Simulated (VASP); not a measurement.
# BiRh (F-43m) in VASP: notebook

Runs on BiRh. Level: PBE. Tasks: single point.

All numbers are computed with VASP 6.6.1; they aren't measurements. Logs are shortened: lines on timing, memory, paths and dates and some standing lists are left out, and cuts for length are marked.

## 1. The cell of the first run

It takes space group F-43m (No. 216, cubic). The conventional cell has a = 6.064 Å, b = 6.064 Å, c = 6.064 Å, α = 90.00°, β = 90.00°, γ = 90.00°. Rh (site symmetry -43m) has 4 Bi at 2.63 Å within 3.5 Å. Bi (site symmetry -43m) has 4 Rh at 2.63 Å within 3.5 Å.

## 2. Single point, PBE (27.87 Å³/atom)

The input, INCAR:

```
  PREC = Accurate
  ENCUT = 500
  EDIFF = 1E-6
  ISMEAR = 0
  SIGMA = 0.05
  LREAL = False
  LASPH = True
  NELM = 120
  ALGO = Normal
  ISIF = 2
  LWAVE = False
  LCHARG = False
  GGA = PE
  NBANDS = 22
  GGA_COMPAT = False
```

The input, KPOINTS:

```
Automatic mesh
0
Gamma
  10 10 10
```

The input, POSCAR:

```
BiRh
1.0
    0.0000000000      3.0318770007      3.0318770007
    3.0318770007      0.0000000000      3.0318770007
    3.0318770007      3.0318770007      0.0000000000
Rh Bi
1 1
Direct
    0.0000000000      0.0000000000      0.0000000000
    0.2500000000      0.2500000000      0.2500000000
```

Potentials or basis: VASP PAW PBE potentials, release 64 (Rh_pv, Bi_d).

Launch:

```bash
cat potpaw_PBE.64/Rh_pv/POTCAR potpaw_PBE.64/Bi_d/POTCAR > POTCAR
mpirun -np 1 vasp_std > vasp.out
```

OUTCAR:

```text
PREC = Accurate
   ENCUT = 500
   EDIFF = 1E-6
   ISMEAR = 0
   LREAL = False
   LASPH = True
   NELM = 120
   ISIF = 2
   GGA = PE

 ion  position               nearest neighbor table
   1  0.000  0.000  0.000-   2 2.63   2 2.63   2 2.63   2 2.63
   2  0.250  0.250  0.250-   1 2.63   1 2.63   1 2.63   1 2.63

  LATTYP: Found a face centered cubic cell.
 ALAT       =     6.0637540014

  Lattice vectors:

 A1 = (   0.0000000000,   3.0318770007,   3.0318770007)
 A2 = (   3.0318770007,   0.0000000000,   3.0318770007)
 A3 = (   3.0318770007,   3.0318770007,   0.0000000000)

Analysis of symmetry for initial positions (statically):
=====================================================================
 Subroutine PRICEL returns:
 Original cell was already a primitive cell.

 Routine SETGRP: Setting up the symmetry group for a
 face centered cubic supercell.

 Subroutine GETGRP returns: Found 24 space group operations
 (whereof 24 operations were pure point group operations)
 out of a pool of 48 trial point group operations.

The static configuration has the point symmetry T_d .

Analysis of symmetry for dynamics (positions and initial velocities):
=====================================================================
 Subroutine PRICEL returns:
 Original cell was already a primitive cell.

 Routine SETGRP: Setting up the symmetry group for a
 face centered cubic supercell.

 Subroutine GETGRP returns: Found 24 space group operations
 (whereof 24 operations were pure point group operations)
 out of a pool of 48 trial point group operations.

The dynamic configuration has the point symmetry T_d .

 Subroutine INISYM returns: Found 24 space group operations
 (whereof 24 operations are pure point group operations),
 and found     1 'primitive' translations

----------------------------------------------------------------------------------------

                                     Primitive cell

  volume of cell :      55.7397

  direct lattice vectors                    reciprocal lattice vectors
     0.000000000  3.031877001  3.031877001    -0.164914342  0.164914342  0.164914342
     3.031877001  0.000000000  3.031877001     0.164914342 -0.164914342  0.164914342
     3.031877001  3.031877001  0.000000000     0.164914342  0.164914342 -0.164914342

  length of vectors
     4.287721574  4.287721574  4.287721574     0.285640019  0.285640019  0.285640019

[... 70 lines left out ...]
 SYSTEM =  unknown system
   PREC   = accura    normal or accurate (medium, high low for compatibility)
   ISTART =      0    job   : 0-new  1-cont  2-samecut
   ICHARG =      2    charge: 1-file 2-atom 10-const
   ISPIN  =      1    spin polarized calculation?
   LNONCOLLINEAR =      F non collinear calculations
   LSORBIT =      F    spin-orbit coupling
   LASPH  =      T    aspherical Exc in radial PAW
   ENCUT  =  500.0 eV  36.75 Ry    6.06 a.u.   7.82  7.82  7.82*2*pi/ulx,y,z
   NELM   =    120;   NELMIN=  2; NELMDL= -5     # of ELM steps
   EDIFF  = 0.1E-05   stopping-criterion for ELM
   LREAL  =      F    real-space projection
   EDIFFG = 0.1E-04   stopping-criterion for IOM
   NSW    =      0    number of steps for IOM
   IBRION =     -1    ionic relax: 0-MD 1-quasi-New 2-CG
   NFREE  =      0    steps in history (QN), initial steepest desc. (CG)
   ISIF   =      2    stress and relaxation
   ISYM   =      2    0-nonsym 1-usesym 2-fastsym
   POTIM  = 0.5000    time-step for ionic-motion
   TEBEG  =    0.0;   TEEND  =   0.0 temperature during run
   PSTRESS=    0.0 pullay stress
   NELECT =      30.0000    total number of electrons
   NUPDOWN=      -1.0000    fix difference up-down
   EMIN   =  10.00;   EMAX   =-10.00  energy-range for DOS
   EFERMI =   0.00;   METHOD = LEGACY
   ISMEAR =     0;   SIGMA  =   0.05  broadening in eV -4-tet -1-fermi 0-gaus
   EFERMI_NEDOS =   21; number of points for ismear=-14 and -15
   IALGO  =     38    algorithm
   IMIX   =      4    mixing-type and parameters
     AMIX     =   0.40;   BMIX     =  1.00
     AMIX_MAG =   1.60;   BMIX_MAG =  1.00
  volume/ion in A,a.u.               =      27.87       188.08
  Fermi-wavevector in a.u.,A,eV,Ry     =   1.331661  2.516474 24.127496  1.773321
  Thomas-Fermi vector in A             =   2.460655
   LORBIT       =      0    0 simple, 1 ext, 2 COOP (PROOUT), +10 PAW based schemes
   GGA     = PE    functional components
   LHFCALC =     F    Hartree Fock is set to
   AEXX    =    0.0000 exact exchange contribution
   IVDW    =     0    specifies the selected vdW correction
   LEPSILON=     F    determine dielectric tensor
   LRPA    =     F    only Hartree local field effects (RPA)
 non-spin polarized calculation
 Gauss-broadening in eV      SIGMA  =   0.05
  energy-cutoff  :      500.00
  volume of cell :       55.74
 maximum number of plane-waves:      1428
   NGX = 15   NGY = 15   NGZ = 15

 number of electron      30.0000002 magnetization

 Free energy of the ion-electron system (eV)
  ---------------------------------------------------
  ext. energy  EPLUGINS =         0.00000000
  ---------------------------------------------------
  free energy    TOTEN  =       -10.50858526 eV

  energy without entropy =      -10.50485589  energy(sigma->0) =      -10.50672058

 E-fermi :   6.1188     XC(G=0): -10.0085

 val. band max:        6.1181406115   @ k =  -0.3000   0.3000   0.1000
 cond. band min:       6.1287188708   @ k =   0.4000   0.2000   0.1000
 fundamental gap:      0.0105782592
 Fermi energy:         6.1188128090

 k-point     1 :       0.0000    0.0000    0.0000
  band No.  band energies     occupation
      1     -39.6667      2.00000
      2     -39.6667      2.00000
      3     -39.6667      2.00000
      4     -16.5176      2.00000
      5     -16.5176      2.00000
      6     -16.5176      2.00000
[... 589 lines left out ...]
     21      16.9205      0.00000
     22      18.1786      0.00000

 [... further k-points ...]
[... 5 lines left out ...]
  --------------------------------------------------------------------------------------
  -------------------------------------------------------------------------------------
  Total        0.5828661      0.5828661      0.5828661      0.0000000      0.0000000      0.0000000
  in kB       16.7538524     16.7538524     16.7538524      0.0000000      0.0000000      0.0000000
  external PRESSURE =      16.7538524 kB  Pullay stress =       0.0000000 kB

 VOLUME and BASIS-vectors are now :
 -----------------------------------------------------------------------------
  energy-cutoff  :      500.00
  volume of cell :       55.74
      direct lattice vectors                 reciprocal lattice vectors
     0.000000000  3.031877001  3.031877001    -0.164914342  0.164914342  0.164914342
     3.031877001  0.000000000  3.031877001     0.164914342 -0.164914342  0.164914342
     3.031877001  3.031877001  0.000000000     0.164914342  0.164914342 -0.164914342

 POSITION                                       TOTAL-FORCE (eV/Angst)
 -----------------------------------------------------------------------------------
      0.00000      0.00000      0.00000        -0.000000     -0.000000     -0.000000
      1.51594      1.51594      1.51594         0.000000      0.000000      0.000000
 -----------------------------------------------------------------------------------
    total drift:                               -0.000001     -0.000001     -0.000001

  FREE ENERGIE OF THE ION-ELECTRON SYSTEM (eV)
  ---------------------------------------------------
  free  energy   TOTEN  =       -10.5085852649 eV

  energy  without entropy=      -10.5048558925  energy(sigma->0) =      -10.50672058
```

Run time: 71 s. Hardware: 1 thread of Intel Xeon 8259CL, shared host; peak memory 0.2 GiB.

What came out:

| Quantity | Value |
| --- | --- |
| Free energy | -10.5086 eV |
| Pressure | 1.7 GPa |
| Band gap on the k mesh | zero (bands 15 and 16 overlap by 3.86 eV) |

Levels at points of the mesh, in eV from the Fermi level:
| k point | band 12 | band 13 | band 14 | band 15 | band 16 | band 17 | band 18 | band 19 |
| --- | --- | --- | --- | --- | --- | --- | --- | --- |
| (0.00, 0.00, 0.00) | -3.25 | -1.66 | -1.66 | 3.09 | 4.40 | 4.40 | 4.40 | 7.04 |
| (0.50, 0.00, 0.00) | -2.99 | -1.61 | -1.61 | -1.34 | 2.43 | 2.43 | 4.39 | 7.89 |
| (0.50, 0.50, 0.00) | -2.27 | -1.72 | -1.59 | -0.89 | -0.02 | -0.02 | 4.51 | 5.45 |

Caveat: spin-orbit coupling is left out, which moves the levels of the heavy elements.

## 3. Single point, PBE (28.44 Å³/atom)

This run uses another cell than the first one, of 28.44 Å³/atom.

The input, INCAR:

```
PREC = Accurate ; ENCUT = 500
EDIFF = 1E-6 ; ISMEAR = 0
SIGMA = 0.05 ; LREAL = F
LASPH = T ; NELM = 120
ALGO = Normal ; ISIF = 2
LWAVE = F ; LCHARG = T
GGA = PE ; LELF = T
LVHAR = T ; NBANDS = 22
GGA_COMPAT = F
```

The input, KPOINTS:

```
regular mesh
0
Gamma
  10 10 10
```

The input, POSCAR:

```
BiRh
1.0
    0.0000000000      3.0523632775      3.0523632775
    3.0523632775      0.0000000000      3.0523632775
    3.0523632775      3.0523632775      0.0000000000
Rh Bi
1 1
Direct
    0.0000000000      0.0000000000      0.0000000000
    0.2500000000      0.2500000000      0.2500000000
```

Potentials or basis: VASP PAW PBE potentials, release 64 (Rh_pv, Bi_d).

Launch:

```bash
cat potpaw_PBE.64/Rh_pv/POTCAR potpaw_PBE.64/Bi_d/POTCAR > POTCAR
mpirun -np 1 vasp_std > vasp.out
```

It took 73 s on 1 thread of Intel Xeon 8259CL, shared host; peak memory 0.21 GiB.

The run converged. Its results:

```yaml
Free_energy: -10.5152 eV
Pressure: 0.1 GPa
Band_gap_on_the_k_mesh: zero (bands 15 and 16 overlap by 3.74 eV)
```

Levels at points of the mesh, in eV from the Fermi level:
```tsv
k point	band 11	band 12	band 13	band 14	band 15	band 16	band 17	band 18	band 19	band 20
(0.00, 0.00, 0.00)	-3.18	-3.18	-1.61	-1.61	3.00	4.29	4.29	4.29	6.97	6.97
(0.50, 0.00, 0.00)	-2.92	-2.92	-1.56	-1.56	-1.30	2.37	2.37	4.32	7.80	7.80
(0.50, 0.50, 0.00)	-2.22	-2.22	-1.67	-1.53	-0.87	0.00	0.00	4.45	5.40	12.83
```

Caveat: spin-orbit coupling is left out, which moves the levels of the heavy elements.

## 4. Single point, PBE

This run uses another cell than the first one, of 28.44 Å³/atom.

The input, INCAR:

```
SYSTEM = BiRh
  PREC = Accurate
  ENCUT = 500
  EDIFF = 1E-6
  ISMEAR = 0
  SIGMA = 0.05
  LREAL = .False.
  LASPH = .True.
  NELM = 120
  ALGO = Normal
  ISIF = 2
  LWAVE = .False.
  LCHARG = .False.
  GGA = PE
  NBANDS = 22
  GGA_COMPAT = .False.
```

The input, KPOINTS:

```
Automatic mesh
0
Gamma
  10 10 10
  0 0 0
```

POSCAR is that of step 3.

Launch:

```bash
cat potpaw_PBE.64/Rh_pv/POTCAR potpaw_PBE.64/Bi_d/POTCAR > POTCAR
mpirun -np 1 vasp_std > vasp.out
```

Wall time 75 s (1 thread of Intel Xeon 8259CL, shared host); peak memory 0.21 GiB.

It converged, with:

```
Free energy            : -10.5152 eV
Pressure               : 0.1 GPa
Band gap on the k mesh : zero (bands 15 and 16 overlap by 3.74 eV)
```

Levels at points of the mesh, in eV from the Fermi level:
```csv
k point,band 12,band 13,band 14,band 15,band 16,band 17,band 18,band 19
"(0.00, 0.00, 0.00)",-3.18,-1.61,-1.61,3.00,4.29,4.29,4.29,6.97
"(0.50, 0.00, 0.00)",-2.92,-1.56,-1.56,-1.30,2.37,2.37,4.32,7.80
"(0.50, 0.50, 0.00)",-2.22,-1.67,-1.53,-0.87,0.00,0.00,4.45,5.40
```

Caveat: spin-orbit coupling is left out, which moves the levels of the heavy elements.
